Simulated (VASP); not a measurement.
# KCuI2 (P-4m2) in VASP: single point with PBE

Aim: the single point of KCuI2 with PBE.

All numbers are computed with VASP 6.6.1; they aren't measurements. Logs are shortened: lines on timing, memory, paths and dates and some standing lists are left out, and cuts for length are marked.

**1. The crystal as given**

Symmetry: P-4m2, No. 115, tetragonal system. The conventional cell has a = 4.989 Å, b = 4.989 Å, c = 7.055 Å, α = 90.00°, β = 90.00°, γ = 90.00°. K (site symmetry -4m2) has 4 I at 3.05 Å as nearest neighbours. Cu (site symmetry -4m2) has 4 I at 3.05 Å as nearest neighbours. I (site symmetry 2mm) is surrounded by 2 K at 3.05 Å and 2 Cu at 3.05 Å.

The cell was built by a generator and needn't be a form met in nature.

**2. Single point, PBE**

Contents of INCAR:

```
ALGO = Normal
EDIFF = 1E-7
ENCUT = 520
GGA = PE
ISIF = 2
ISMEAR = 0
LASPH = True
LCHARG = True
LELF = True
LREAL = False
LVHAR = True
LWAVE = False
NBANDS = 25
NELM = 80
PREC = Accurate
SIGMA = 0.1
```

Contents of KPOINTS:

```
k-points
0
Gamma
  4 4 4
```

Contents of POSCAR:

```
KCuI2
1.0
    4.9887900000      0.0000000000      0.0000000000
    0.0000000000      4.9887900000      0.0000000000
    0.0000000000      0.0000000000      7.0552200000
K Cu I
1 1 2
Direct
    0.0000000000      0.0000000000      0.0000000000
    0.5000000000      0.5000000000      0.5000000000
    0.0000000000      0.5000000000      0.2500000000
    0.5000000000      0.0000000000      0.7500000000
```

Potentials or basis: VASP PAW PBE potentials, release 64 (K_sv, Cu, I).

Run with:

```
cat potpaw_PBE.64/K_sv/POTCAR potpaw_PBE.64/Cu/POTCAR potpaw_PBE.64/I/POTCAR > POTCAR
mpirun -np 1 vasp_std > vasp.out
```

OUTCAR:

```text
EDIFF = 1E-7
   ENCUT = 520
   GGA = PE
   ISIF = 2
   ISMEAR = 0
   LASPH = True
   LREAL = False
   NELM = 80
   PREC = Accurate

 ion  position               nearest neighbor table
   1  0.000  0.000  0.000-   3 3.05   4 3.05   3 3.05   4 3.05
   2  0.500  0.500  0.500-   3 3.05   4 3.05   4 3.05   3 3.05
   3  0.000  0.500  0.250-   1 3.05   2 3.05   1 3.05   2 3.05
   4  0.500  0.000  0.750-   1 3.05   2 3.05   2 3.05   1 3.05

  LATTYP: Found a simple tetragonal cell.
 ALAT       =     4.9887900000
 C/A-ratio  =     1.4142146693

  Lattice vectors:

 A1 = (   4.9887900000,   0.0000000000,   0.0000000000)
 A2 = (   0.0000000000,   4.9887900000,   0.0000000000)
 A3 = (   0.0000000000,   0.0000000000,   7.0552200000)

Analysis of symmetry for initial positions (statically):
=====================================================================
 Subroutine PRICEL returns:
 Original cell was already a primitive cell.

 Routine SETGRP: Setting up the symmetry group for a
 simple tetragonal supercell.

 Subroutine GETGRP returns: Found  8 space group operations
 (whereof  8 operations were pure point group operations)
 out of a pool of 16 trial point group operations.

The static configuration has the point symmetry D_2d.

Analysis of symmetry for dynamics (positions and initial velocities):
=====================================================================
 Subroutine PRICEL returns:
 Original cell was already a primitive cell.

 Routine SETGRP: Setting up the symmetry group for a
 simple tetragonal supercell.

 Subroutine GETGRP returns: Found  8 space group operations
 (whereof  8 operations were pure point group operations)
 out of a pool of 16 trial point group operations.

The dynamic configuration has the point symmetry D_2d.

 Subroutine INISYM returns: Found  8 space group operations
 (whereof  8 operations are pure point group operations),
 and found     1 'primitive' translations

----------------------------------------------------------------------------------------

                                     Primitive cell

  volume of cell :     175.5905

[... 79 lines left out ...]
   ISPIN  =      1    spin polarized calculation?
   LNONCOLLINEAR =      F non collinear calculations
   LSORBIT =      F    spin-orbit coupling
   LASPH  =      T    aspherical Exc in radial PAW
   ENCUT  =  520.0 eV  38.22 Ry    6.18 a.u.   9.28  9.28 13.12*2*pi/ulx,y,z
   NELM   =     80;   NELMIN=  2; NELMDL= -5     # of ELM steps
   EDIFF  = 0.1E-06   stopping-criterion for ELM
   LREAL  =      F    real-space projection
   EDIFFG = 0.1E-05   stopping-criterion for IOM
   NSW    =      0    number of steps for IOM
   IBRION =     -1    ionic relax: 0-MD 1-quasi-New 2-CG
   NFREE  =      0    steps in history (QN), initial steepest desc. (CG)
   ISIF   =      2    stress and relaxation
   ISYM   =      2    0-nonsym 1-usesym 2-fastsym
   POTIM  = 0.5000    time-step for ionic-motion
   TEBEG  =    0.0;   TEEND  =   0.0 temperature during run
   PSTRESS=    0.0 pullay stress
   NELECT =      34.0000    total number of electrons
   NUPDOWN=      -1.0000    fix difference up-down
   EMIN   =  10.00;   EMAX   =-10.00  energy-range for DOS
   EFERMI =   0.00;   METHOD = LEGACY
   ISMEAR =     0;   SIGMA  =   0.10  broadening in eV -4-tet -1-fermi 0-gaus
   EFERMI_NEDOS =   21; number of points for ismear=-14 and -15
   IALGO  =     38    algorithm
   IMIX   =      4    mixing-type and parameters
     AMIX     =   0.40;   BMIX     =  1.00
     AMIX_MAG =   1.60;   BMIX_MAG =  1.00
  volume/ion in A,a.u.               =      43.90       296.24
  Fermi-wavevector in a.u.,A,eV,Ry     =   0.947111  1.789780 12.204683  0.897019
  Thomas-Fermi vector in A             =   2.075173
   LORBIT       =      0    0 simple, 1 ext, 2 COOP (PROOUT), +10 PAW based schemes
   GGA     = PE    functional components
   LHFCALC =     F    Hartree Fock is set to
   AEXX    =    0.0000 exact exchange contribution
   IVDW    =     0    specifies the selected vdW correction
   LEPSILON=     F    determine dielectric tensor
   LRPA    =     F    only Hartree local field effects (RPA)
 non-spin polarized calculation
 Gauss-broadening in eV      SIGMA  =   0.10
  energy-cutoff  :      520.00
  volume of cell :      175.59
 maximum number of plane-waves:      4767
 NGX is ok and might be reduce to    40
   NGX = 19   NGY = 19   NGZ = 27

 number of electron      34.0000005 magnetization

 Free energy of the ion-electron system (eV)
  ---------------------------------------------------
  ext. energy  EPLUGINS =         0.00000000
  ---------------------------------------------------
  free energy    TOTEN  =        -9.52309143 eV

  energy without entropy =       -9.52309143  energy(sigma->0) =       -9.52309143

 E-fermi :   0.9543     XC(G=0):  -6.9720

 val. band max:        0.4770022712   @ k =   0.0000   0.0000   0.5000
 cond. band min:       1.8481864269   @ k =   0.0000   0.0000   0.0000
 fundamental gap:      1.3711841558
 Fermi energy:         0.9543336760

 k-point     1 :       0.0000    0.0000    0.0000
  band No.  band energies     occupation
      1     -28.7343      2.00000
      2     -12.5708      2.00000
      3     -12.3365      2.00000
      4     -12.3365      2.00000
      5     -11.3870      2.00000
      6     -10.9165      2.00000
[... 493 lines left out ...]
     24       6.7790      0.00000
     25       7.5730      0.00000

------------------------ aborting loop because EDIFF is reached ----------------------------------------

  FORCE on cell =-STRESS in cart. coord.  units (eV):
  Direction    XX          YY          ZZ          XY          YZ          ZX
  --------------------------------------------------------------------------------------
  -------------------------------------------------------------------------------------
  Total        0.7265032      0.7265032      0.4859274      0.0000000      0.0000000      0.0000000
  in kB        6.6289863      6.6289863      4.4338501      0.0000000      0.0000000      0.0000000
  external PRESSURE =       5.8972742 kB  Pullay stress =       0.0000000 kB

 VOLUME and BASIS-vectors are now :
 -----------------------------------------------------------------------------
  energy-cutoff  :      520.00
  volume of cell :      175.59
      direct lattice vectors                 reciprocal lattice vectors
     4.988790000  0.000000000  0.000000000     0.200449408  0.000000000  0.000000000
     0.000000000  4.988790000  0.000000000     0.000000000  0.200449408  0.000000000
     0.000000000  0.000000000  7.055220000     0.000000000  0.000000000  0.141739024

 POSITION                                       TOTAL-FORCE (eV/Angst)
 -----------------------------------------------------------------------------------
      0.00000      0.00000      0.00000         0.000000     -0.000000      0.000000
      2.49439      2.49439      3.52761         0.000000      0.000000      0.000000
      0.00000      2.49439      1.76381         0.000000     -0.000000      1.785163
      2.49439      0.00000      5.29142        -0.000000     -0.000000     -1.785163
 -----------------------------------------------------------------------------------
    total drift:                               -0.000000      0.000000     -0.000000

  FREE ENERGIE OF THE ION-ELECTRON SYSTEM (eV)
  ---------------------------------------------------
  free  energy   TOTEN  =        -9.5230914314 eV

  energy  without entropy=       -9.5230914314  energy(sigma->0) =       -9.52309143
```

OSZICAR:

```text
N       E                     dE             d eps       ncg     rms          rms(c)
DAV:   1     0.254387026381E+03    0.25439E+03   -0.13149E+04   900   0.121E+03
DAV:   2     0.154992556997E+02   -0.23889E+03   -0.22201E+03   937   0.280E+02
DAV:   3    -0.838501757859E+01   -0.23884E+02   -0.23538E+02  1232   0.960E+01
DAV:   4    -0.981233111144E+01   -0.14273E+01   -0.14231E+01  1432   0.212E+01
DAV:   5    -0.986598975981E+01   -0.53659E-01   -0.53614E-01  1424   0.382E+00    0.709E+00
DAV:   6    -0.957952619337E+01    0.28646E+00   -0.19779E+00  1383   0.186E+01    0.451E+00
DAV:   7    -0.952205172228E+01    0.57474E-01   -0.97989E-01  1128   0.172E+01    0.267E+00
DAV:   8    -0.951759934788E+01    0.44524E-02   -0.99798E-02  1461   0.510E+00    0.580E-01
DAV:   9    -0.952094299818E+01   -0.33437E-02   -0.24459E-02  1318   0.167E+00    0.245E-01
DAV:  10    -0.952180268906E+01   -0.85969E-03   -0.18587E-03  1351   0.691E-01    0.137E-01
DAV:  11    -0.952292066370E+01   -0.11180E-02   -0.14512E-03  1105   0.431E-01    0.416E-02
DAV:  12    -0.952306333941E+01   -0.14268E-03   -0.14440E-04  1179   0.874E-02    0.391E-02
DAV:  13    -0.952308975768E+01   -0.26418E-04   -0.45812E-05  1068   0.609E-02    0.816E-03
DAV:  14    -0.952309091719E+01   -0.11595E-05   -0.54023E-06  1420   0.310E-02    0.288E-03
DAV:  15    -0.952309133197E+01   -0.41478E-06   -0.51681E-07  1071   0.467E-03    0.187E-03
DAV:  16    -0.952309143143E+01   -0.99459E-07   -0.20810E-07   973   0.646E-03
   1 F= -.95230914E+01 E0= -.95230914E+01  d E =-.661797E-12
```

stdout:

```text
POSCAR found type information on POSCAR K CuI
 POSCAR found :  3 types and       4 ions
 scaLAPACK will be used
 LDA part: xc-table for (Slater+PW92), standard interpolation
 POSCAR, INCAR and KPOINTS ok, starting setup
 FFT: planning ... GRIDC
 FFT: planning ... GRID_SOFT
 FFT: planning ... GRID
 WAVECAR not read
 entering main loop
```

It took 86 s on 1 thread of Intel Xeon Platinum 8375C at 2.90GHz (Ice Lake), shared host; peak memory 0.32 GiB.

Results:

```
Free energy            : -9.5231 eV
Pressure               : 0.6 GPa
Largest force          : 1.785 eV/Å
Band gap on the k mesh : 1.37 eV, indirect (least direct gap 1.38 eV)
```

Forces in eV/Å, atoms in the order of the input:
```
K    0.000  0.000  0.000
Cu   0.000  0.000  0.000
I    0.000  0.000  1.785
I    0.000  0.000 -1.785
```

Stress tensor (GPa, compression positive):
```
0.66 0.00 0.00
0.00 0.66 0.00
0.00 0.00 0.44
```

Caveat: spin-orbit coupling is left out, which moves the levels of the heavy elements; forces of over 1 eV/Å show positions far from the minimum, so gaps and moduli don't describe the material at rest.
